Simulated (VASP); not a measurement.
Here is the system:

```xyz
2
Lattice="0.0000 3.3277 3.3277 3.3277 0.0000 3.3277 3.3277 3.3277 0.0000" Properties=species:S:1:pos:R:3 pbc="T T T"
Sn     0.0000     0.0000     0.0000
Sn     1.6639     1.6639     1.6639
```

All values below come from PBE GGA, VASP's PBE PAW potentials (set 64) (plane waves; VASP). Run with PREC = Normal, EDIFF = 1E-5, 400 eV cut-off, 8×8×8 Γ-centred mesh, Gaussian smearing of 0.050 eV, potentials Sn.

Unless said otherwise, spin-orbit coupling is left out, though it shifts the bands of the heavy elements here.

Question: What does the run give for the energy per atom (σ→0), band gap (on the k-mesh) with the smallest direct gap where there is one?

Answer: 
```yaml
band gap (on the k-mesh): none (metal, semimetal or under 0.01 eV)
energy per atom (σ→0): -3.829 eV/atom
```

The compound is Sn in the diamond structure, grey tin, stable below 13 °C. It was relaxed first, which changed the volume by +8 %.
